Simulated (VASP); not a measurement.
Level of theory: revPBE GGA, VASP's PBE PAW potentials (set 64) (plane waves; VASP).

VASP input:

### INCAR
```
! general
SYSTEM=Li
PREC  =Accurate
ENCUT =520   ! plane-wave cut-off (eV)
LREAL =.False.
LASPH =.True.
ICHARG=11   ! fixed density

! electronic loop
EDIFF =1E-7
NELM  =100
ALGO  =Normal   ! blocked Davidson

! smearing
ISMEAR=0
SIGMA =0.05   ! width (eV)

! functional
GGA   =RE   ! revPBE

! output
LWAVE =.False.
LCHARG=.False.
LORBIT=11   ! lm-projected
```

KPOINTS:
```
k-points along high-symmetry lines
15
Line-mode
Reciprocal
  0.000000   0.000000   0.000000 ! GAMMA
  0.500000  -0.500000   0.500000 ! H

  0.500000  -0.500000   0.500000 ! H
  0.000000  -0.000000   0.500000 ! N

  0.000000  -0.000000   0.500000 ! N
  0.000000   0.000000   0.000000 ! GAMMA

  0.000000   0.000000   0.000000 ! GAMMA
  0.250000   0.250000   0.250000 ! P

  0.250000   0.250000   0.250000 ! P
  0.500000  -0.500000   0.500000 ! H

  0.250000   0.250000   0.250000 ! P
  0.000000  -0.000000   0.500000 ! N
```

### POSCAR
```
Li
3.4786570
 -0.5000000220   0.5000000220   0.5000000220
  0.5000000220  -0.5000000220   0.5000000220
  0.5000000220   0.5000000220  -0.5000000220
Li
1
direct
  0.0000000000   0.0000000000   0.0000000000
```

POTCAR, in this order: Li_sv (PBE.64 set). Program: vasp_std. Read from the step before: CHGCAR.

Output of the run:

### OUTCAR
```
 ion  position               nearest neighbor table
   1  0.000  0.000  0.000-
  LATTYP: Found a body centered cubic cell.
 ALAT       =     3.4786571534
 Subroutine PRICEL returns:
 Original cell was already a primitive cell.
 Subroutine GETGRP returns: Found 48 space group operations
The static configuration has the point symmetry O_h .
The dynamic configuration has the point symmetry O_h .
 Subroutine INISYM returns: Found 48 space group operations
   k-points           NKPTS =     90   k-points in BZ     NKDIM =     90   number of bands    NBANDS=      5
   number of dos      NEDOS =    301   number of ions     NIONS =      1
   total plane-waves  NPLWV =  13824
   dimension x,y,z NGX =    24 NGY =   24 NGZ =   24
   dimension x,y,z NGXF=    48 NGYF=   48 NGZF=   48
   ions per type =               1
   PREC   = accura    normal or accurate (medium, high low for compatibility)
   ISTART =      0    job   : 0-new  1-cont  2-samecut
   ICHARG =     11    charge: 1-file 2-atom 10-const
   ISPIN  =      1    spin polarized calculation?
   LNONCOLLINEAR =      F non collinear calculations
   LSORBIT =      F    spin-orbit coupling
   INIWAV =      1    electr: 0-lowe 1-rand  2-diag
   ENCUT  =  520.0 eV  38.22 Ry    6.18 a.u.   5.60  5.60  5.60*2*pi/ulx,y,z
   NELM   =    100;   NELMIN=  2; NELMDL= -5     # of ELM steps
   EDIFF  = 0.1E-06   stopping-criterion for ELM
   LREAL  =      F    real-space projection
   NLSPLINE    = F    spline interpolate recip. space projectors
   LMAXMIX     =    2 max onsite mixed and CHGCAR
   VOSKOWN=      0    Vosko Wilk Nusair interpolation
   EDIFFG = 0.1E-05   stopping-criterion for IOM
   NSW    =      0    number of steps for IOM
   NBLOCK =      1;   KBLOCK =      1    inner block; outer block
   IBRION =     -1    ionic relax: 0-MD 1-quasi-New 2-CG
   NFREE  =      0    steps in history (QN), initial steepest desc. (CG)
   ISIF   =      2    stress and relaxation
   ISYM   =      2    0-nonsym 1-usesym 2-fastsym
   TEIN   =    0.0    initial temperature
   TEBEG  =    0.0;   TEEND  =   0.0 temperature during run
   SMASS  =  -3.00    Nose mass-parameter (am)
   PSTRESS=    0.0 pullay stress
   NELECT =       3.0000    total number of electrons
   EFERMI =   0.00;   METHOD = LEGACY
   ISMEAR =     0;   SIGMA  =   0.05  broadening in eV -4-tet -1-fermi 0-gaus
   IALGO  =     38    algorithm
   LDIAG  =      T    sub-space diagonalisation (order eigenvalues)
   IMIX   =      4    mixing-type and parameters
     AMIX     =   0.40;   BMIX     =  1.00
     AMIX_MAG =   1.60;   BMIX_MAG =  1.00
     AMIN     =   0.10
   GGA     = RE    functional components
   VOSKOWN =     0    Vosko Wilk Nusair interpolation
   LHFCALC =     F    Hartree Fock is set to
   LHFONE  =     F    Hartree Fock one center treatment
   AEXX    =    0.0000 exact exchange contribution
   IVDW    =     0    specifies the selected vdW correction
   LEPSILON=     F    determine dielectric tensor
   LRPA    =     F    only Hartree local field effects (RPA)
  energy-cutoff  :      520.00
  volume of cell :       21.05
      direct lattice vectors                 reciprocal lattice vectors
    -1.739328577  1.739328577  1.739328577     0.000000000  0.287467248  0.287467248
     1.739328577 -1.739328577  1.739328577     0.287467248  0.000000000  0.287467248
     1.739328577  1.739328577 -1.739328577     0.287467248  0.287467248  0.000000000
 k-point     1 :   0.0000 0.0000 0.0000  plane waves:     555
 k-point     2 :   0.0357-0.0357 0.0357  plane waves:     571
 k-point     3 :   0.0714-0.0714 0.0714  plane waves:     579
 k-point     4 :   0.1071-0.1071 0.1071  plane waves:     579
 k-point     5 :   0.1429-0.1429 0.1429  plane waves:     579
 k-point     6 :   0.1786-0.1786 0.1786  plane waves:     575
 k-point     7 :   0.2143-0.2143 0.2143  plane waves:     571
 k-point     8 :   0.2500-0.2500 0.2500  plane waves:     570
 k-point     9 :   0.2857-0.2857 0.2857  plane waves:     570
 k-point    10 :   0.3214-0.3214 0.3214  plane waves:     566
 k-point    11 :   0.3571-0.3571 0.3571  plane waves:     566
...
```

File OSZICAR:
```
       N       E                     dE             d eps       ncg     rms          rms(c)
DAV:   1     0.189503968683E+00    0.18950E+00   -0.73581E+02   905   0.423E+02
DAV:   2    -0.195764960157E+01   -0.21472E+01   -0.20510E+01  1245   0.566E+01
DAV:   3    -0.206626609471E+01   -0.10862E+00   -0.10862E+00  1150   0.922E+00
DAV:   4    -0.206841991037E+01   -0.21538E-02   -0.21538E-02  1145   0.130E+00
DAV:   5    -0.206844738507E+01   -0.27475E-04   -0.27475E-04  1155   0.130E-01
DAV:   6    -0.206844762453E+01   -0.23945E-06   -0.23945E-06  1175   0.118E-02
DAV:   7    -0.206844762698E+01   -0.24551E-08   -0.24238E-08   940   0.102E-03
   1 F= -.20684476E+01 E0= -.20683502E+01  d E =-.194914E-03
```

### OUTCAR
```
 val. band max:        1.1353672745   @ k =   0.1071  -0.1071   0.5000

 cond. band min:       1.2474494315   @ k =   0.0893   0.0893   0.4107



 k-point     1 :       0.0000    0.0000    0.0000
  band No.  band energies     occupation
      1     -46.1531      2.00000
      2      -2.9360      2.00000
      3      15.0331      0.00000
      4      15.0331      0.00000
      5      15.0331      0.00000

 k-point     2 :       0.0357   -0.0357    0.0357
  band No.  band energies     occupation
      1     -46.1528      2.00000
      2      -2.8884      2.00000
      3      14.7547      0.00000
      4      14.7547      0.00000
      5      14.9049      0.00000

 k-point     3 :       0.0714   -0.0714    0.0714
  band No.  band energies     occupation
      1     -46.1517      2.00000
      2      -2.7447      2.00000
      3      14.0029      0.00000
      4      14.0030      0.00000
      5      14.5856      0.00000

 k-point     4 :       0.1071   -0.1071    0.1071
  band No.  band energies     occupation
      1     -46.1498      2.00000
      2      -2.5040      2.00000
      3      12.9929      0.00000
      4      12.9929      0.00000
      5      14.1937      0.00000

 k-point     5 :       0.1429   -0.1429    0.1429
  band No.  band energies     occupation
      1     -46.1473      2.00000
      2      -2.1654      2.00000
      3      11.9125      0.00000
      4      11.9125      0.00000
      5      13.8131      0.00000

 k-point     6 :       0.1786   -0.1786    0.1786
  band No.  band energies     occupation
      1     -46.1445      2.00000
      2      -1.7274      2.00000
      3      10.8604      0.00000
      4      10.8605      0.00000
      5      13.2855      0.00000

 k-point     7 :       0.2143   -0.2143    0.2143
  band No.  band energies     occupation
      1     -46.1414      2.00000
      2      -1.1885      2.00000
      3       9.8822      0.00000
      4       9.8823      0.00000
...
```

The density is held fixed in this step, so its total energy and stress have no physical meaning.

The compound is Li in the bcc structure. It was relaxed first. It is a metal: the "val. band max" and "cond. band min" in the log are only the highest filled and lowest empty levels among the k-points of this path, with the filling set by those points alone, so the space between them is no band gap.
